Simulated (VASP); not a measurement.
# Hf2NO2 in VASP: a series of runs

The runs below take Hf2NO2 through single point, with PBE+D3(BJ).

All numbers are computed with VASP 6.6.1; they aren't measurements. Logs are shortened: lines on timing, memory, paths and dates and some standing lists are left out, and cuts for length are marked.

**1. The cell of the first run**

The cell holds a slab with vacuum, 5 atoms: a = 3.217 Å, b = 3.217 Å, c = 34.000 Å, α = 90.00°, β = 90.00°, γ = 120.00°.

**2. Single point, PBE+D3(BJ)**

INCAR reads:

```
SYSTEM = Hf2NO2
  PREC = Accurate
  ENCUT = 520
  EDIFF = 1E-6
  ISMEAR = 0
  SIGMA = 0.1
  LREAL = .False.
  LASPH = .True.
  NELM = 120
  ALGO = Normal
  ISIF = 2
  LWAVE = .False.
  LCHARG = .False.
  LDIPOL = .True.
  IDIPOL = 3
  DIPOL = 0.5 0.5 0.500
  GGA = PE
  IVDW = 12
  NBANDS = 26
  GGA_COMPAT = .False.
  NELMDL = -8
```

KPOINTS reads:

```
regular mesh
0
Gamma
  12 12 1
  0 0 0
```

POSCAR reads:

```
Hf2NO2
1.0
    3.2174135522      0.0000000000      0.0000000000
   -1.6087067761      2.7863618707      0.0000000000
    0.0000000000      0.0000000000     34.0000000000
Hf N O
2 1 2
Direct
    0.3333333333      0.6666666667      0.5392948453
    0.6666666667      0.3333333333      0.4607051547
    0.0000000000      0.0000000000      0.5000000000
    0.6666666667      0.3333333333      0.5682975771
    0.3333333333      0.6666666667      0.4317024229
```

Potentials or basis: VASP PAW PBE potentials, release 64 (Hf_pv, N, O).

Started as:

```bash
cat potpaw_PBE.64/Hf_pv/POTCAR potpaw_PBE.64/N/POTCAR potpaw_PBE.64/O/POTCAR > POTCAR
mpirun -np 1 vasp_std > vasp.out
```

OUTCAR:

```text
SYSTEM = Hf2NO2
   PREC = Accurate
   ENCUT = 520
   EDIFF = 1E-6
   ISMEAR = 0
   LREAL = .False.
   LASPH = .True.
   NELM = 120
   ISIF = 2
   GGA = PE
   IVDW = 12
   NELMDL = -8
 IVDW          = 12

 ion  position               nearest neighbor table
   1  0.333  0.667  0.539-   4 2.10   4 2.10   4 2.10   3 2.29   3 2.29   3 2.29   2 3.25   2 3.25
                             2 3.25
   2  0.667  0.333  0.461-   5 2.10   5 2.10   5 2.10   3 2.29   3 2.29   3 2.29   1 3.25   1 3.25
                             1 3.25
   3  0.000  0.000  0.500-   1 2.29   2 2.29   2 2.29   1 2.29   2 2.29   1 2.29
   4  0.667  0.333  0.568-   1 2.10   1 2.10   1 2.10
   5  0.333  0.667  0.432-   2 2.10   2 2.10   2 2.10

  LATTYP: Found a hexagonal cell.
 ALAT       =     3.2174135522
 C/A-ratio  =    10.5674944947

  Lattice vectors:

 A1 = (   3.2174135522,   0.0000000000,   0.0000000000)
 A2 = (  -1.6087067761,   2.7863618707,   0.0000000000)
 A3 = (   0.0000000000,   0.0000000000,  34.0000000000)

Analysis of symmetry for initial positions (statically):
=====================================================================
 Subroutine PRICEL returns:
 Original cell was already a primitive cell.

 Routine SETGRP: Setting up the symmetry group for a
 hexagonal supercell.

 Subroutine GETGRP returns: Found 12 space group operations
 (whereof 12 operations were pure point group operations)
 out of a pool of 24 trial point group operations.

The static configuration has the point symmetry D_3d.

Analysis of symmetry for dynamics (positions and initial velocities):
=====================================================================
 Subroutine PRICEL returns:
 Original cell was already a primitive cell.

 Routine SETGRP: Setting up the symmetry group for a
 hexagonal supercell.

 Subroutine GETGRP returns: Found 12 space group operations
 (whereof 12 operations were pure point group operations)
 out of a pool of 24 trial point group operations.

The dynamic configuration has the point symmetry D_3d.

 Subroutine INISYM returns: Found 12 space group operations
 (whereof 12 operations are pure point group operations),
 and found     1 'primitive' translations

----------------------------------------------------------------------------------------

                                     Primitive cell

  volume of cell :     304.8059

  direct lattice vectors                    reciprocal lattice vectors
     3.217413552  0.000000000  0.000000000     0.310808662  0.179445464  0.000000000
    -1.608706776  2.786361871  0.000000000     0.000000000  0.358890929  0.000000000
     0.000000000  0.000000000 34.000000000     0.000000000  0.000000000  0.029411765

  length of vectors
     3.217413552  3.217413552 34.000000000     0.358890929  0.358890929  0.029411765

  position of ions in fractional coordinates (direct lattice)
     0.333333333  0.666666667  0.539294845
     0.666666667  0.333333333  0.460705155
     0.000000000  0.000000000  0.500000000
     0.666666667  0.333333333  0.568297577
     0.333333333  0.666666667  0.431702423

  ion indices of the primitive-cell ions
   primitive index   ion index
                 1           1
                 2           2
                 3           3
                 4           4
                 5           5

----------------------------------------------------------------------------------------

 KPOINTS: regular mesh

Automatic generation of k-mesh.
 Grid dimensions read from file:
 generate k-points for:   12   12    1

 Generating k-lattice:

  Cartesian coordinates                     Fractional coordinates (reciprocal lattice)
     0.025900722  0.014953789  0.000000000     0.083333333  0.000000000  0.000000000
     0.000000000  0.029907577  0.000000000     0.000000000  0.083333333  0.000000000
     0.000000000  0.000000000  0.029411765     0.000000000  0.000000000  1.000000000

  Length of vectors
     0.029907577  0.029907577  0.029411765

  Shift w.r.t. Gamma in fractional coordinates (k-lattice)
     0.000000000  0.000000000  0.000000000

 Subroutine IBZKPT returns following result:
 ===========================================

 Found     19 irreducible k-points:

 Following reciprocal coordinates:
            Coordinates               Weight
  0.000000  0.000000  0.000000      1.000000
  0.083333  0.000000  0.000000      6.000000
  0.166667  0.000000  0.000000      6.000000
  0.250000  0.000000  0.000000      6.000000
  0.333333  0.000000  0.000000      6.000000
  0.416667  0.000000  0.000000      6.000000
[... 11 lines left out ...]
  0.333333  0.250000  0.000000     12.000000
  0.333333  0.333333  0.000000      2.000000
   k-points           NKPTS =     19   k-points in BZ     NKDIM =     19   number of bands    NBANDS=     26
   number of dos      NEDOS =    301   number of ions     NIONS =      5
   total plane-waves  NPLWV = 147456
   dimension x,y,z NGX =    24 NGY =   24 NGZ =  256
   dimension x,y,z NGXF=    48 NGYF=   48 NGZF=  512
   ions per type =               2   1   2
   NGX,Y,Z   is equivalent  to a cutoff of  12.40, 12.40, 12.52 a.u.
   NGXF,Y,Z  is equivalent  to a cutoff of  24.80, 24.80, 25.03 a.u.
 SYSTEM =  Hf2NO2
   PREC   = accura    normal or accurate (medium, high low for compatibility)
   ISTART =      0    job   : 0-new  1-cont  2-samecut
   ICHARG =      2    charge: 1-file 2-atom 10-const
   ISPIN  =      1    spin polarized calculation?
   LNONCOLLINEAR =      F non collinear calculations
   LSORBIT =      F    spin-orbit coupling
   LASPH  =      T    aspherical Exc in radial PAW
   ENCUT  =  520.0 eV  38.22 Ry    6.18 a.u.   5.98  5.98 63.22*2*pi/ulx,y,z
   NELM   =    120;   NELMIN=  2; NELMDL= -8     # of ELM steps
   EDIFF  = 0.1E-05   stopping-criterion for ELM
   LREAL  =      F    real-space projection
   EDIFFG = 0.1E-04   stopping-criterion for IOM
   NSW    =      0    number of steps for IOM
   IBRION =     -1    ionic relax: 0-MD 1-quasi-New 2-CG
   NFREE  =      0    steps in history (QN), initial steepest desc. (CG)
   ISIF   =      2    stress and relaxation
   ISYM   =      2    0-nonsym 1-usesym 2-fastsym
   POTIM  = 0.5000    time-step for ionic-motion
   TEBEG  =    0.0;   TEEND  =   0.0 temperature during run
   PSTRESS=    0.0 pullay stress
   NELECT =      37.0000    total number of electrons
   NUPDOWN=      -1.0000    fix difference up-down
   EMIN   =  10.00;   EMAX   =-10.00  energy-range for DOS
   EFERMI =   0.00;   METHOD = LEGACY
   ISMEAR =     0;   SIGMA  =   0.10  broadening in eV -4-tet -1-fermi 0-gaus
   EFERMI_NEDOS =   21; number of points for ismear=-14 and -15
   IALGO  =     38    algorithm
   IMIX   =      4    mixing-type and parameters
     AMIX     =   0.40;   BMIX     =  1.00
     AMIX_MAG =   1.60;   BMIX_MAG =  1.00
  volume/ion in A,a.u.               =      60.96       411.39
  Fermi-wavevector in a.u.,A,eV,Ry     =   0.810589  1.531792  8.939780  0.657055
  Thomas-Fermi vector in A             =   1.919793
   LORBIT       =      0    0 simple, 1 ext, 2 COOP (PROOUT), +10 PAW based schemes
   GGA     = PE    functional components
   LHFCALC =     F    Hartree Fock is set to
   AEXX    =    0.0000 exact exchange contribution
   IVDW    =    12    specifies the selected vdW correction
   LEPSILON=     F    determine dielectric tensor
   LRPA    =     F    only Hartree local field effects (RPA)
 non-spin polarized calculation
 Gauss-broadening in eV      SIGMA  =   0.10
  energy-cutoff  :      520.00
  volume of cell :      304.81
 maximum number of plane-waves:      8298
 NGX is ok and might be reduce to    24
   NGX = 11   NGY = 11   NGZ =127

 dipolmoment           0.000000      0.000000     -0.000000 electrons x Angstroem

 number of electron      37.0000002 magnetization

 dipolmoment           0.000000      0.000000      0.000000 electrons x Angstroem

 Free energy of the ion-electron system (eV)
  ---------------------------------------------------
  ext. energy  EPLUGINS =         0.00000000
  ---------------------------------------------------
  free energy    TOTEN  =       -51.15606296 eV

  energy without entropy =      -51.14168667  energy(sigma->0) =      -51.14887481

 E-fermi :  -2.3463     XC(G=0):  -2.6519

 val. band max:       -2.3583723873   @ k =   0.4167   0.1667   0.0000
 cond. band min:      -2.3292486813   @ k =   0.1667   0.0000   0.0000
 fundamental gap:      0.0291237060
 Fermi energy:        -2.3463124799

 k-point     1 :       0.0000    0.0000    0.0000
  band No.  band energies     occupation
      1     -34.6612      2.00000
      2     -34.2687      2.00000
      3     -34.0941      2.00000
      4     -34.0941      2.00000
      5     -34.0593      2.00000
      6     -34.0593      2.00000
[... 18 lines left out ...]
     25       0.8553      0.00000
     26       1.3100      0.00000

 k-point     2 :       0.0833    0.0000    0.0000
  band No.  band energies     occupation
      1     -34.6445      2.00000
      2     -34.2816      2.00000
      3     -34.1315      2.00000
      4     -34.1122      2.00000
      5     -34.1073      2.00000
      6     -34.0666      2.00000
[... 18 lines left out ...]
     25       0.7511      0.00000
     26       1.2353      0.00000

 k-point     3 :       0.1667    0.0000    0.0000
  band No.  band energies     occupation
      1     -34.5987      2.00000
      2     -34.3635      2.00000
      3     -34.2609      2.00000
      4     -34.1760      2.00000
      5     -34.1417      2.00000
      6     -34.0881      2.00000
[... 427 lines left out ...]
 k-point    18 :       0.3333    0.2500    0.0000
  band No.  band energies     occupation
      1     -34.7482      2.00000
      2     -34.7020      2.00000
      3     -34.5067      2.00000
      4     -34.3993      2.00000
      5     -34.2889      2.00000
      6     -34.2144      2.00000
[... 18 lines left out ...]
     25       3.2869      0.00000
     26       3.3194      0.00000

 k-point    19 :       0.3333    0.3333    0.0000
  band No.  band energies     occupation
      1     -34.6787      2.00000
      2     -34.6787      2.00000
      3     -34.6042      2.00000
      4     -34.4557      2.00000
      5     -34.2470      2.00000
      6     -34.2470      2.00000
[... 18 lines left out ...]
     25       3.3928      0.00000
     26       3.7742      0.00000

------------------------ aborting loop because EDIFF is reached ----------------------------------------

 vacuum level on the upper side and lower side of the slab       (xc-potential included)        -0.007        -0.007

 Edisp (eV)   -0.95613

 E8    (eV) :    -0.4508

  FORCE on cell =-STRESS in cart. coord.  units (eV):
  Direction    XX          YY          ZZ          XY          YZ          ZX
  --------------------------------------------------------------------------------------
  -------------------------------------------------------------------------------------
  Total      -1.14576    -1.14576    -0.79392     0.00000    -0.00000    -0.00000
  in kB      -6.02257    -6.02257    -4.17314     0.00000    -0.00000    -0.00000
  external pressure =       -5.41 kB  Pullay stress =        0.00 kB

 VOLUME and BASIS-vectors are now :
 -----------------------------------------------------------------------------
  energy-cutoff  :      520.00
  volume of cell :      304.81
      direct lattice vectors                 reciprocal lattice vectors
     3.217413552  0.000000000  0.000000000     0.310808662  0.179445464  0.000000000
    -1.608706776  2.786361871  0.000000000     0.000000000  0.358890929  0.000000000
     0.000000000  0.000000000 34.000000000     0.000000000  0.000000000  0.029411765

 POSITION                                       TOTAL-FORCE (eV/Angst)
 -----------------------------------------------------------------------------------
     -0.00000      1.85757     18.33602        -0.000000      0.000000      0.000526
      1.60871      0.92879     15.66398        -0.000000      0.000000     -0.000526
      0.00000      0.00000     17.00000        -0.000000      0.000000      0.000000
      1.60871      0.92879     19.32212         0.000000      0.000000     -0.157007
     -0.00000      1.85757     14.67788        -0.000000      0.000000      0.157007
 -----------------------------------------------------------------------------------
    total drift:                                0.000000      0.000000      0.000000

  FREE ENERGIE OF THE ION-ELECTRON SYSTEM (eV)
  ---------------------------------------------------
  free  energy   TOTEN  =       -52.1121907940 eV

  energy  without entropy=      -52.0978145027  energy(sigma->0) =      -52.10500265

 vacuum level on the upper side and lower side of the slab         2.205         2.205
```

It took 8 min on 1 thread of AMD EPYC 7R13, shared host; peak memory 0.49 GiB.

Results:

```
Free energy                : -52.1122 eV
Largest force              : 0.157 eV/Å
Band gap on the k mesh     : zero (an odd number of electrons rules out a gap without spin polarisation)
Dispersion energy per atom : -0.191 eV
```

Forces in eV/Å, atoms in the order of the input:
```
Hf   0.000  0.000  0.001
Hf   0.000  0.000 -0.001
N    0.000  0.000  0.000
O    0.000  0.000 -0.157
O    0.000  0.000  0.157
```

Caveat: spin-orbit coupling is left out, which moves the levels of the heavy elements; an odd number of electrons without spin polarisation forces a metal; a magnetic or distorted state may lie lower.

**3. Single point, PBE+D3(BJ) (biaxial strain +0.020, then relaxed in part)**

INCAR reads:

```
PREC = Accurate
ENCUT = 520
EDIFF = 1E-6
ISMEAR = 0
SIGMA = 0.1
LREAL = F
LASPH = T
NELM = 120
ALGO = Normal
ISIF = 2
LWAVE = F
LCHARG = T
LDIPOL = T
IDIPOL = 3
DIPOL = 0.5 0.5 0.500
GGA = PE
IVDW = 12
LELF = T
LVHAR = T
LVACPOTAV = T
NBANDS = 26
GGA_COMPAT = F
NELMDL = -8
```

KPOINTS reads:

```
Automatic mesh
0
Gamma
  12 12 1
```

POSCAR reads:

```
Hf2NO2
1.0
    3.2785457410      0.0000000000      0.0000000000
   -1.6392728705      2.8393038992      0.0000000000
    0.0000000000      0.0000000000     34.0000000000
Hf N O
2 1 2
Direct
    0.3333333333      0.6666666667      0.5389447981
    0.6666666667      0.3333333333      0.4610552019
    0.0000000000      0.0000000000      0.5000000000
    0.6666666667      0.3333333333      0.5670119687
    0.3333333333      0.6666666667      0.4329880313
```

Potentials or basis: VASP PAW PBE potentials, release 64 (Hf_pv, N, O).

Started as:

```bash
cat potpaw_PBE.64/Hf_pv/POTCAR potpaw_PBE.64/N/POTCAR potpaw_PBE.64/O/POTCAR > POTCAR
mpirun -np 1 vasp_std > vasp.out
```

OUTCAR:

```text
PREC = Accurate
   ENCUT = 520
   EDIFF = 1E-6
   ISMEAR = 0
   LREAL = F
   LASPH = T
   NELM = 120
   ISIF = 2
   GGA = PE
   IVDW = 12
   NELMDL = -8
 IVDW          = 12

 ion  position               nearest neighbor table
   1  0.333  0.667  0.539-   4 2.12   4 2.12   4 2.12   3 2.31   3 2.31   3 2.31   2 3.26   2 3.26
                             2 3.26
   2  0.667  0.333  0.461-   5 2.12   5 2.12   5 2.12   3 2.31   3 2.31   3 2.31   1 3.26   1 3.26
                             1 3.26
   3  0.000  0.000  0.500-   1 2.31   2 2.31   2 2.31   1 2.31   2 2.31   1 2.31
[... 758 lines left out ...]
  -------------------------------------------------------------------------------------
  Total      -4.52211    -4.52211    -0.77154     0.00000     0.00000     0.00000
  in kB     -22.89179   -22.89179    -3.90570     0.00000     0.00000     0.00000
  external pressure =      -16.56 kB  Pullay stress =        0.00 kB

 VOLUME and BASIS-vectors are now :
 -----------------------------------------------------------------------------
  energy-cutoff  :      520.00
  volume of cell :      316.50
      direct lattice vectors                 reciprocal lattice vectors
     3.278545741  0.000000000  0.000000000     0.305013283  0.176099501  0.000000000
    -1.639272870  2.839303899  0.000000000     0.000000000  0.352199002  0.000000000
     0.000000000  0.000000000 34.000000000     0.000000000  0.000000000  0.029411765

 POSITION                                       TOTAL-FORCE (eV/Angst)
 -----------------------------------------------------------------------------------
     -0.00000      1.89287     18.32412         0.000000     -0.000000      0.048596
      1.63927      0.94643     15.67588        -0.000000      0.000000     -0.048596
      0.00000      0.00000     17.00000         0.000000      0.000000      0.000000
      1.63927      0.94643     19.27841        -0.000000      0.000000     -0.183389
     -0.00000      1.89287     14.72159         0.000000     -0.000000      0.183389
 -----------------------------------------------------------------------------------
    total drift:                                0.000000      0.000000      0.000000

  FREE ENERGIE OF THE ION-ELECTRON SYSTEM (eV)
  ---------------------------------------------------
  free  energy   TOTEN  =       -52.0215044733 eV

  energy  without entropy=      -52.0074798994  energy(sigma->0) =      -52.01449219

 vacuum level on the upper side and lower side of the slab         2.120         2.120
```

It took 8.5 min on 1 thread of AMD EPYC 7R13, shared host; peak memory 0.49 GiB.

Results:

- Free energy: -52.0215 eV
- Largest force: 0.183 eV/Å
- Band gap on the k mesh: zero (an odd number of electrons rules out a gap without spin polarisation)
- Dispersion energy per atom: -0.185 eV
- Work function of the upper face: 4.38 eV
- Work function of the lower face: 4.38 eV

Forces in eV/Å, atoms in the order of the input:
```
Hf   0.000  0.000  0.049
Hf   0.000  0.000 -0.049
N    0.000  0.000  0.000
O    0.000  0.000 -0.183
O    0.000  0.000  0.183
```

Caveat: the cell differs from its parent crystal (biaxial strain +0.020, then relaxed in part); spin-orbit coupling is left out, which moves the levels of the heavy elements; an odd number of electrons without spin polarisation forces a metal; a magnetic or distorted state may lie lower.

The gap in the log of VASP goes by the Fermi energy; the results here count the filled bands.